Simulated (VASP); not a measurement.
# PmNd (Pm-3m) in VASP: single point with PBE

Aim: the single point of PmNd with PBE.

All numbers are computed with VASP 6.6.1; they aren't measurements. Logs are shortened: lines on timing, memory, paths and dates and some standing lists are left out, and cuts for length are marked.

## Step 1: The cell of the first run

Symmetry: Pm-3m, No. 221, cubic system. The conventional cell has a = 4.100 Å, b = 4.100 Å, c = 4.100 Å, α = 90.00°, β = 90.00°, γ = 90.00°. Within 4.7 Å of Pm (site symmetry m-3m) lie 8 Nd at 3.55 Å and 6 Pm at 4.10 Å. Within 4.7 Å of Nd (site symmetry m-3m) lie 8 Pm at 3.55 Å and 6 Nd at 4.10 Å.

## Step 2: Single point, PBE, collinear spin, ferrimagnetic start

INCAR

```
PREC = Accurate
ENCUT = 600
EDIFF = 1E-6
ISMEAR = -1
SIGMA = 0.1
LREAL = F
LASPH = T
NELM = 200
ALGO = Normal
ISIF = 2
LWAVE = F
LCHARG = F
ISPIN = 2
MAGMOM = -4 3
LORBIT = 11
LMAXMIX = 6
GGA = PE
NBANDS = 26
GGA_COMPAT = F
```

KPOINTS

```
regular mesh
0
Gamma
  5 5 5
```

POSCAR

```
PmNd
1.0
    4.1000000000      0.0000000000      0.0000000000
    0.0000000000      4.1000000000      0.0000000000
    0.0000000000      0.0000000000      4.1000000000
Pm Nd
1 1
Direct
    0.0000000000      0.0000000000      0.0000000000
    0.5000000000      0.5000000000      0.5000000000
```

Potentials or basis: VASP PAW PBE potentials, release 64 (Pm, Nd).

On the command line:

```bash
> cat potpaw_PBE.64/Pm/POTCAR potpaw_PBE.64/Nd/POTCAR > POTCAR
> mpirun -np 1 vasp_std > vasp.out
```

OUTCAR:

```text
PREC = Accurate
   ENCUT = 600
   EDIFF = 1E-6
   ISMEAR = -1
   LREAL = F
   LASPH = T
   NELM = 200
   ISIF = 2
   ISPIN = 2
   LORBIT = 11
   GGA = PE

 ion  position               nearest neighbor table
   1  0.000  0.000  0.000-   2 3.55   2 3.55   2 3.55   2 3.55   2 3.55   2 3.55   2 3.55   2 3.55

   2  0.500  0.500  0.500-   1 3.55   1 3.55   1 3.55   1 3.55   1 3.55   1 3.55   1 3.55   1 3.55

  LATTYP: Found a simple cubic cell.
 ALAT       =     4.1000000000

  Lattice vectors:

 A1 = (   4.1000000000,   0.0000000000,   0.0000000000)
 A2 = (   0.0000000000,   4.1000000000,   0.0000000000)
 A3 = (   0.0000000000,   0.0000000000,   4.1000000000)

Analysis of symmetry for initial positions (statically):
=====================================================================
 Subroutine PRICEL returns:
 Original cell was already a primitive cell.

 Routine SETGRP: Setting up the symmetry group for a
 simple cubic supercell.

 Subroutine GETGRP returns: Found 48 space group operations
 (whereof 48 operations were pure point group operations)
 out of a pool of 48 trial point group operations.

The static configuration has the point symmetry O_h .

Analysis of symmetry for dynamics (positions and initial velocities):
=====================================================================
 Subroutine PRICEL returns:
 Original cell was already a primitive cell.

 Routine SETGRP: Setting up the symmetry group for a
 simple cubic supercell.

 Subroutine GETGRP returns: Found 48 space group operations
 (whereof 48 operations were pure point group operations)
 out of a pool of 48 trial point group operations.

The dynamic configuration has the point symmetry O_h .

Analysis of structural, dynamic, and magnetic symmetry:
=====================================================================
 Subroutine PRICEL returns:
 Original cell was already a primitive cell.

 Routine SETGRP: Setting up the symmetry group for a
 simple cubic supercell.

 Subroutine GETGRP returns: Found 48 space group operations
 (whereof 48 operations were pure point group operations)
 out of a pool of 48 trial point group operations.

The overall configuration has the point symmetry O_h .

 Subroutine INISYM returns: Found 48 space group operations
 (whereof 48 operations are pure point group operations),
 and found     1 'primitive' translations

----------------------------------------------------------------------------------------

                                     Primitive cell

  volume of cell :      68.9210

  direct lattice vectors                    reciprocal lattice vectors
     4.100000000  0.000000000  0.000000000     0.243902439  0.000000000  0.000000000
     0.000000000  4.100000000  0.000000000     0.000000000  0.243902439  0.000000000
     0.000000000  0.000000000  4.100000000     0.000000000  0.000000000  0.243902439

  length of vectors
     4.100000000  4.100000000  4.100000000     0.243902439  0.243902439  0.243902439

  position of ions in fractional coordinates (direct lattice)
     0.000000000  0.000000000  0.000000000
     0.500000000  0.500000000  0.500000000

  ion indices of the primitive-cell ions
   primitive index   ion index
                 1           1
                 2           2

----------------------------------------------------------------------------------------

 KPOINTS: regular mesh

Automatic generation of k-mesh.
 Grid dimensions read from file:
 generate k-points for:    5    5    5

 Generating k-lattice:

  Cartesian coordinates                     Fractional coordinates (reciprocal lattice)
     0.048780488  0.000000000  0.000000000     0.200000000  0.000000000  0.000000000
     0.000000000  0.048780488  0.000000000     0.000000000  0.200000000  0.000000000
     0.000000000  0.000000000  0.048780488     0.000000000  0.000000000  0.200000000

  Length of vectors
     0.048780488  0.048780488  0.048780488

  Shift w.r.t. Gamma in fractional coordinates (k-lattice)
     0.000000000  0.000000000  0.000000000

 Subroutine IBZKPT returns following result:
 ===========================================

 Found     10 irreducible k-points:

 Following reciprocal coordinates:
            Coordinates               Weight
  0.000000  0.000000  0.000000      1.000000
  0.200000  0.000000  0.000000      6.000000
  0.400000  0.000000  0.000000      6.000000
  0.200000  0.200000  0.000000     12.000000
  0.400000  0.200000  0.000000     24.000000
  0.400000  0.400000  0.000000     12.000000
  0.200000  0.200000  0.200000      8.000000
  0.400000  0.200000  0.200000     24.000000
  0.400000  0.400000  0.200000     24.000000
  0.400000  0.400000  0.400000      8.000000
   k-points           NKPTS =     10   k-points in BZ     NKDIM =     10   number of bands    NBANDS=     26
   number of dos      NEDOS =    301   number of ions     NIONS =      2
   total plane-waves  NPLWV =  46656
   dimension x,y,z NGX =    36 NGY =   36 NGZ =   36
   dimension x,y,z NGXF=    72 NGYF=   72 NGZF=   72
   ions per type =               1   1
   NGX,Y,Z   is equivalent  to a cutoff of  14.60, 14.60, 14.60 a.u.
   NGXF,Y,Z  is equivalent  to a cutoff of  29.19, 29.19, 29.19 a.u.
 SYSTEM =  unknown system
   PREC   = accura    normal or accurate (medium, high low for compatibility)
   ISTART =      0    job   : 0-new  1-cont  2-samecut
   ICHARG =      2    charge: 1-file 2-atom 10-const
   ISPIN  =      2    spin polarized calculation?
   LNONCOLLINEAR =      F non collinear calculations
   LSORBIT =      F    spin-orbit coupling
   LASPH  =      T    aspherical Exc in radial PAW
   ENCUT  =  600.0 eV  44.10 Ry    6.64 a.u.   8.19  8.19  8.19*2*pi/ulx,y,z
   NELM   =    200;   NELMIN=  2; NELMDL= -5     # of ELM steps
   EDIFF  = 0.1E-05   stopping-criterion for ELM
   LREAL  =      F    real-space projection
[... 7 lines left out ...]
   TEBEG  =    0.0;   TEEND  =   0.0 temperature during run
   PSTRESS=    0.0 pullay stress
   NELECT =      29.0000    total number of electrons
   NUPDOWN=      -1.0000    fix difference up-down
   EMIN   =  10.00;   EMAX   =-10.00  energy-range for DOS
   EFERMI =   0.00;   METHOD = LEGACY
   ISMEAR =    -1;   SIGMA  =   0.10  broadening in eV -4-tet -1-fermi 0-gaus
   EFERMI_NEDOS =   21; number of points for ismear=-14 and -15
   IALGO  =     38    algorithm
   IMIX   =      4    mixing-type and parameters
     AMIX     =   0.40;   BMIX     =  1.00
     AMIX_MAG =   1.60;   BMIX_MAG =  1.00
  volume/ion in A,a.u.               =      34.46       232.55
  Fermi-wavevector in a.u.,A,eV,Ry     =   1.226753  2.318226 20.475705  1.504922
  Thomas-Fermi vector in A             =   2.361742
   LORBIT       =     11    0 simple, 1 ext, 2 COOP (PROOUT), +10 PAW based schemes
   GGA     = PE    functional components
   LHFCALC =     F    Hartree Fock is set to
   AEXX    =    0.0000 exact exchange contribution
   IVDW    =     0    specifies the selected vdW correction
   LEPSILON=     F    determine dielectric tensor
   LRPA    =     F    only Hartree local field effects (RPA)
 spin polarized calculation
  energy-cutoff  :      600.00
  volume of cell :       68.92
 maximum number of plane-waves:      2325
 NGX is ok and might be reduce to    36
   NGX = 17   NGY = 17   NGZ = 17

 number of electron      29.0000001 magnetization      -1.2123116

 Free energy of the ion-electron system (eV)
  ---------------------------------------------------
  ext. energy  EPLUGINS =         0.00000000
  ---------------------------------------------------
  free energy    TOTEN  =       -13.75987586 eV

  energy without entropy =      -12.90366797  energy(sigma->0) =      -13.33177192

 E-fermi :   5.2791     XC(G=0):  -9.8398

 val. band max:        5.2778266338   @ k =   0.4000   0.4000   0.0000
 cond. band min:       5.2817035658   @ k =   0.4000   0.2000   0.0000
 fundamental gap:      0.0038769320
 Fermi energy:         5.2790988613

 spin component 1

 k-point     1 :       0.0000    0.0000    0.0000
  band No.  band energies     occupation
      1     -32.0244      1.00000
      2     -31.1253      1.00000
      3     -13.2807      1.00000
      4     -13.2807      1.00000
      5     -13.2807      1.00000
      6     -11.9629      1.00000
[... 18 lines left out ...]
     25       8.3855      0.00000
     26       8.3868      0.00000
[... 237 lines left out ...]
      3     -13.4095      1.00000
      4     -13.3595      1.00000
      5     -13.3595      1.00000
      6     -12.2536      1.00000
[... 18 lines left out ...]
     25       8.4302      0.00000
     26       8.5115      0.00000
 Fermi energy:         5.2790988613

 spin component 2

 k-point     1 :       0.0000    0.0000    0.0000
  band No.  band energies     occupation
      1     -33.2638      1.00000
      2     -30.4184      1.00000
      3     -13.6948      1.00000
      4     -13.6948      1.00000
      5     -13.6948      1.00000
      6     -11.8926      1.00000
[... 18 lines left out ...]
     25       7.6052      0.00000
     26       7.6053      0.00000
[... 238 lines left out ...]
      4     -13.7868      1.00000
      5     -13.7868      1.00000
      6     -12.1648      1.00000
[... 18 lines left out ...]
     25       7.6537      0.00000
     26       7.7178      0.00000

------------------------ aborting loop because EDIFF is reached ----------------------------------------

  FORCE on cell =-STRESS in cart. coord.  units (eV):
  Direction    XX          YY          ZZ          XY          YZ          ZX
  --------------------------------------------------------------------------------------
  -------------------------------------------------------------------------------------
  Total        0.4896628      0.4896628      0.4896628     -0.0000000     -0.0000000      0.0000000
  in kB       11.3829842     11.3829842     11.3829842     -0.0000000     -0.0000000      0.0000000
  external PRESSURE =      11.3829842 kB  Pullay stress =       0.0000000 kB

 VOLUME and BASIS-vectors are now :
 -----------------------------------------------------------------------------
  energy-cutoff  :      600.00
  volume of cell :       68.92
      direct lattice vectors                 reciprocal lattice vectors
     4.100000000  0.000000000  0.000000000     0.243902439  0.000000000  0.000000000
     0.000000000  4.100000000  0.000000000     0.000000000  0.243902439  0.000000000
     0.000000000  0.000000000  4.100000000     0.000000000  0.000000000  0.243902439

 POSITION                                       TOTAL-FORCE (eV/Angst)
 -----------------------------------------------------------------------------------
      0.00000      0.00000      0.00000         0.000000      0.000000      0.000000
      2.05000      2.05000      2.05000         0.000000      0.000000      0.000000
 -----------------------------------------------------------------------------------
    total drift:                                0.000000      0.000000      0.000000

  FREE ENERGIE OF THE ION-ELECTRON SYSTEM (eV)
  ---------------------------------------------------
  free  energy   TOTEN  =       -13.7598758583 eV

  energy  without entropy=      -12.9036679742  energy(sigma->0) =      -13.33177192

 total charge

# of ion       s       p       d       f       tot
--------------------------------------------------
    1        2.054   5.484   0.469   4.415  12.421
    2        2.029   5.373   0.516   3.313  11.231
--------------------------------------------------
tot          4.083  10.857   0.985   7.728  23.652

 magnetization (x)

# of ion       s       p       d       f       tot
--------------------------------------------------
    1        0.008  -0.010  -0.066  -4.380  -4.447
    2       -0.009  -0.110   0.055   3.251   3.187
--------------------------------------------------
tot         -0.001  -0.120  -0.011  -1.129  -1.261
```

It took 99 s on 1 thread of Intel Xeon 8481C, shared host; peak memory 0.27 GiB.

Results:

```yaml
Free_energy: -13.7599 eV
Pressure: 1.1 GPa
Net_moment: -1.21 μB per cell
Site_moments: Pm -4.45; Nd +3.19 μB
Valence_electrons_inside_the_program's_atomic_spheres: Pm 12.42; Nd 11.23
```

Levels at points of the mesh, in eV from the Fermi level:
Spin up:
| k point | band 11 | band 12 | band 13 | band 14 | band 15 | band 16 | band 17 | band 18 | band 19 | band 20 |
| --- | --- | --- | --- | --- | --- | --- | --- | --- | --- | --- |
| (0.00, 0.00, 0.00) | -1.51 | -0.02 | -0.02 | -0.02 | 0.01 | 0.06 | 0.06 | 0.06 | 2.11 | 2.11 |
Spin down:
| k point | band 13 | band 14 | band 15 | band 16 | band 17 | band 18 | band 19 | band 20 |
| --- | --- | --- | --- | --- | --- | --- | --- | --- |
| (0.00, 0.00, 0.00) | -0.12 | -0.12 | -0.06 | -0.03 | -0.03 | -0.03 | 2.07 | 2.07 |

Caveat: the magnetic or orbital state may not be the lowest; spin-orbit coupling is left out, which moves the levels of the heavy elements; semilocal functionals describe open f shells poorly, which spoils levels, moments and volumes. The state reached can hang on the start; a lower one may exist.
